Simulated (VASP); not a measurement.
SiNi₃ (space group Pm-3m): the measured cell of entry 1538633 of the Crystallography Open Database is

```cif
data_Ni3Si
_chemical_formula_sum 'Si1 Ni3'
_space_group_name_H-M_alt 'Pm-3m'
_space_group_IT_number 221
_space_group_name_Hall '-P 4 2 3'
_cell_length_a 3.54200
_cell_length_b 3.54200
_cell_length_c 3.54200
_cell_angle_alpha 90.000
_cell_angle_beta 90.000
_cell_angle_gamma 90.000
loop_
_atom_site_label
_atom_site_type_symbol
_atom_site_symmetry_multiplicity
_atom_site_Wyckoff_symbol
_atom_site_fract_x
_atom_site_fract_y
_atom_site_fract_z
_atom_site_occupancy
Si1 Si 1 a 0.00000 0.00000 0.00000 1
Ni1 Ni 3 c 0.00000 0.50000 0.50000 1
```

Level of theory: r2SCAN+rVV10, VASP's PBE PAW potentials (set 64) (plane waves; VASP). Settings: 400 eV cut-off, 10×10×10 Γ-centred mesh, tetrahedra with Blöchl corrections, potentials Si Ni.

The calculation is for a static lattice at zero pressure; the measurement, whose temperature isn't given here, holds thermal and zero-point expansion. The entry's conditions were not checked, so it may have been measured under pressure.

How far does the relaxed conventional cell lie from the measured one?

```json
[
 {"": "a (Å)", "measured": "3.542", "computed": "3.456", "difference": "-2.4 %"},
 {"": "V (Å³/atom)", "measured": "11.11", "computed": "10.32", "difference": "-7.1 %"}
]
```

The structure comes from a measured SiNi3 entry (Pm-3m) of the Crystallography Open Database, whose conditions weren't checked. It was relaxed first, which changed the volume by -7 %. Symmetry was kept, so distortions that lower it aren't found.
